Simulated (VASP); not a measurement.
Data:

```xyz
3
Lattice="2.1285 3.6573 -0.0012 2.1285 -3.6573 0.0012 0.0000 -0.0008 -5.1873" Properties=species:S:1:pos:R:3 pbc="T T T"
Te     2.1285    -1.3520    -3.6848
Te     2.1285     1.3512    -1.5026
Au     0.0000     0.0000     0.0000
```

The numbers are results of PBE GGA, VASP's PBE PAW potentials (set 64) (plane waves; VASP), not measurements. Run with 400 eV cut-off, Gaussian smearing of 0.050 eV, potentials Te Au.

Unless said otherwise, spin-orbit coupling is left out, though it shifts the bands of the heavy elements here.

Task: Predict the band gap (along the path) with the smallest direct gap where there is one.

Result: 
```yaml
band gap (along the path): none (metal, semimetal or under 0.01 eV)
```

Only differences to runs with the same potentials and settings are physical.

The compound is Te2Au in the sg12 structure. It was relaxed first. The electron count is odd and the run is not spin-polarised, which forces a metal.
